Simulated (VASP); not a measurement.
Input for VASP

**POSCAR**
```
MnAs
3.720
  0.5000000000  -0.8660252688   0.0000000000
  0.5000000000   0.8660252688   0.0000000000
  0.0000000000   0.0000000000   1.5322580645
Mn As
2 2
direct
  0.0000000000   0.0000000000   0.5000000000
  0.0000000000   0.0000000000   0.0000000000
  0.3333330000   0.6666670000   0.2500000000
  0.6666670000   0.3333330000   0.7500000000
```

### KPOINTS
```
Automatic mesh
0
Gamma
5 5 3
0 0 0
```

**INCAR**
```
! general
SYSTEM  = MnAs
PREC    = Accurate
ENCUT   = 300
LREAL   = .False.
LASPH   = .True.

! electronic loop
EDIFF   = 1E-6
NELM    = 100   ! most electronic steps
ALGO    = Normal
LMAXMIX = 4   ! l cut-off of mixed one-centre charges

! smearing
ISMEAR  = -1   ! Fermi-Dirac
SIGMA   = 0.1   ! width (eV)

! functional
GGA     = PS   ! PBEsol

! spin
ISPIN   = 2   ! spin-polarised
MAGMOM  = 2*3.5 2*0.0

! ions
ISIF    = 2   ! forces and stress, cell fixed

! output
LWAVE   = .False.
LCHARG  = .False.
LORBIT  = 11   ! lm-projected
```

POTCAR, in this order: Mn_pv As (PBE.64 set). Program: vasp_std.

Task: Write an equivalent input for Quantum ESPRESSO's pw.x.

Result: One equivalent input (not run):
```
&CONTROL
  calculation = 'scf'
  pseudo_dir = './pseudo'
  outdir = './out'
  tprnfor = .true.
  tstress = .true.
/
&SYSTEM
  ibrav = 0
  nat = 4
  ntyp = 2
  ecutwfc = 96
  occupations = 'smearing'
  smearing = 'fermi-dirac'
  degauss = 0.00735
  input_dft = 'pbesol'
  nspin = 2
  starting_magnetization(1) = 0.35
/
&ELECTRONS
  conv_thr = 7.3e-08
  electron_maxstep = 100
/
ATOMIC_SPECIES
  Mn 54.938 Mn.upf
  As 74.922 As.upf
CELL_PARAMETERS angstrom
     1.8600000   -3.2216140    0.0000000
     1.8600000    3.2216140    0.0000000
     0.0000000    0.0000000    5.7000000
ATOMIC_POSITIONS crystal
  Mn   0.0000000  0.0000000  0.5000000
  Mn   0.0000000  0.0000000  0.0000000
  As   0.3333330  0.6666670  0.2500000
  As   0.6666670  0.3333330  0.7500000
K_POINTS automatic
  5 5 3 0 0 0
```
What does not carry over: the potentials are each code's own (VASP's PAW set, PseudoDojo norm-conserving files in pw.x), so ENCUT and ecutwfc are chosen apart and not converted; conv_thr bounds pw.x's estimated SCF error, while EDIFF bounds the energy change between steps; starting_magnetization is a fraction of the valence charge and MAGMOM a moment in μB, so they match only roughly.

The structure is a typed MnAs crystal. The cell was not relaxed at this level. The k-mesh is coarse (spacing up to 0.39 per Å, 2π included), so the numbers may not be converged in it.
